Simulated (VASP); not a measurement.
Output of a VASP run:

OSZICAR:
```
       N       E                     dE             d eps       ncg     rms          rms(c)
DAV:   1    -0.570339986220E+03   -0.57034E+03   -0.26719E+03   136   0.501E+02
DAV:   2    -0.594214477106E+03   -0.23874E+02   -0.23587E+02   176   0.874E+01
DAV:   3    -0.594850722104E+03   -0.63624E+00   -0.63624E+00   128   0.199E+01
DAV:   4    -0.594853281338E+03   -0.25592E-02   -0.25589E-02   184   0.154E+00
DAV:   5    -0.851902872797E+01    0.58633E+03   -0.13521E+00   136   0.886E+00    0.377E+00
DAV:   6    -0.802885583228E+01    0.49017E+00   -0.10592E+00   128   0.528E+00    0.267E+00
DAV:   7    -0.798577494614E+01    0.43081E-01   -0.33109E-01   136   0.292E+00    0.206E+00
DAV:   8    -0.798571502276E+01    0.59923E-04   -0.40093E-02   168   0.106E+00    0.129E+00
DAV:   9    -0.798464869333E+01    0.10663E-02   -0.30468E-03   152   0.363E-01    0.747E-01
DAV:  10    -0.798399417398E+01    0.65452E-03   -0.51106E-04   152   0.194E-01    0.398E-01
DAV:  11    -0.798376746090E+01    0.22671E-03   -0.22566E-04   160   0.132E-01    0.203E-01
DAV:  12    -0.798369889457E+01    0.68566E-04   -0.84753E-05   152   0.816E-02    0.103E-01
DAV:  13    -0.798367910435E+01    0.19790E-04   -0.32186E-05   152   0.507E-02    0.539E-02
DAV:  14    -0.798367423462E+01    0.48697E-05   -0.13144E-05   160   0.321E-02    0.300E-02
DAV:  15    -0.798367360426E+01    0.63035E-06   -0.53764E-06   152   0.204E-02
   1 F= -.79836736E+01 E0= -.79836736E+01  d E =-.233966E-10
```

**OUTCAR**
```
------------------------ aborting loop because EDIFF is reached ----------------------------------------
  FORCE on cell =-STRESS in cart. coord.  units (eV):
  Direction    XX          YY          ZZ          XY          YZ          ZX
  --------------------------------------------------------------------------------------
  Total        0.2910850      0.2910850      0.2910850      0.0000000      0.0000000     -0.0000000
  in kB       11.2310232     11.2310232     11.2310232      0.0000000      0.0000000     -0.0000000
  external PRESSURE =      11.2310232 kB  Pullay stress =       0.0000000 kB
  volume of cell :       41.53
      direct lattice vectors                 reciprocal lattice vectors
     0.000000000  2.748487000  2.748487000    -0.181918270  0.181918270  0.181918270
     2.748487000  0.000000000  2.748487000     0.181918270 -0.181918270  0.181918270
     2.748487000  2.748487000  0.000000000     0.181918270  0.181918270 -0.181918270
 POSITION                                       TOTAL-FORCE (eV/Angst)
 -----------------------------------------------------------------------------------
      0.00000      0.00000      0.00000        -0.000000     -0.000000     -0.000000
      2.74849      2.74849      2.74849         0.000000      0.000000      0.000000
 -----------------------------------------------------------------------------------
    total drift:                               -0.000002     -0.000001     -0.000002
  FREE ENERGIE OF THE ION-ELECTRON SYSTEM (eV)
  ---------------------------------------------------
  free  energy   TOTEN  =        -7.9836736043 eV

  energy  without entropy=       -7.9836736042  energy(sigma->0) =       -7.98367360

  exchange ACFDT corr.  =         0.00000000  see jH, gK, PRB 81, 115126
```
(Selected blocks of OUTCAR.)

**POSCAR**
```
MgSe
1
    0.0000000000     2.7484870000     2.7484870000
    2.7484870000     0.0000000000     2.7484870000
    2.7484870000     2.7484870000     0.0000000000
Mg Se
1 1
Direct
  0.0000000000   0.0000000000   0.0000000000
  0.5000000000   0.5000000000   0.5000000000
```

Reconstruct the remaining input files.

This is not unique; one that fits is the input of the run itself, B3LYP hybrid, plane waves, VASP's PBE PAW potentials (set 64).

File KPOINTS:
```
Automatic mesh
0
Gamma
4 4 4
0 0 0
```

INCAR:
```
AEXX = 0.2
AGGAC = 0.81
AGGAX = 0.72
ALDAC = 0.19
ALGO = Normal
EDIFF = 1E-6
ENCUT = 300
GGA = B3
HFRCUT = -1
ISIF = 2
ISMEAR = -1
ISYM = 3
LASPH = .True.
LCHARG = .False.
LHFCALC = .True.
LMAXMIX = 4
LREAL = .False.
LWAVE = .False.
NELM = 100
PREC = Accurate
PRECFOCK = Fast
SIGMA = 0.05
SYSTEM = MgSe
```

POTCAR, in this order: Mg Se (PBE.64 set). Program: vasp_std.

The structure comes from a computed database's MgSe entry; how it stands against other phases isn't given here. The cell was not relaxed at this level. The k-mesh is coarse (spacing up to 0.49 per Å, 2π included), so the numbers may not be converged in it. The run is one of a series of settings (AEXX = 0.2, AGGAC = 0.81, AGGAX = 0.72, ALDAC = 0.19, GGA = B3, HFRCUT = -1, ISYM = 3, LHFCALC = .TRUE., PRECFOCK = Fast, KPOINTS 4×4×4 Γ-centred mesh against the base run), some of them coarse on purpose.
